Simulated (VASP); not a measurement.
All values below come from PBE GGA, VASP's PBE PAW potentials (set 64) (plane waves; VASP).

VASP input:

INCAR:
```
ALGO=Normal
EDIFF=1E-6
EDIFFG=-0.02
ENCUT=500
GGA=PE
IBRION=2
ISIF=3
ISMEAR=1
LASPH=T
LCHARG=F
LMAXMIX=4
LREAL=F
LWAVE=F
NELM=100
NSW=40
PREC=Accurate
PSTRESS=200
SIGMA=0.1
SYSTEM=Tc
```

### KPOINTS
```
Automatic mesh
0
G
 15 15 9
```

File POSCAR:
```
Tc
1
    1.3490227960    -2.3365764356    -0.0000000000
    1.3490227960     2.3365764356     0.0000000000
   -0.0000000000    -0.0000000000     4.3094742586
Tc
2
Direct
  0.3333330000   0.6666670000   0.2500000000
  0.6666670000   0.3333330000   0.7500000000
```

POTCAR, in this order: Tc_pv (PBE.64 set). Program: vasp_std.

Problem. Estimate the energy per atom (σ→0), band gap (on the k-mesh).

Solution. 
```yaml
energy per atom (σ→0): -10.299 eV/atom
band gap (on the k-mesh): none (metal, semimetal or under 0.01 eV)
```

File OSZICAR:
```
...
   2 F= -.17206758E+02 E0= -.17206830E+02  d E =0.668153E-04
       N       E                     dE             d eps       ncg     rms          rms(c)
DAV:   1    -0.205977338671E+02   -0.53968E-02   -0.20839E-02  4652   0.172E+00    0.289E-01
DAV:   2    -0.205970940309E+02    0.63984E-03   -0.17167E-03  4653   0.443E-01    0.468E-02
DAV:   3    -0.205970531963E+02    0.40835E-04   -0.24130E-04  4919   0.149E-01    0.406E-02
DAV:   4    -0.205970594671E+02   -0.62709E-05   -0.13190E-05  4697   0.288E-02    0.486E-03
DAV:   5    -0.205970596253E+02   -0.15815E-06   -0.24153E-06  3344   0.153E-02
   3 F= -.17206828E+02 E0= -.17206876E+02  d E =-.268650E-05
```

The material is Tc in the hcp structure. This run relaxes it under an external pressure of 20 GPa. Symmetry was kept, so distortions that lower it aren't found.
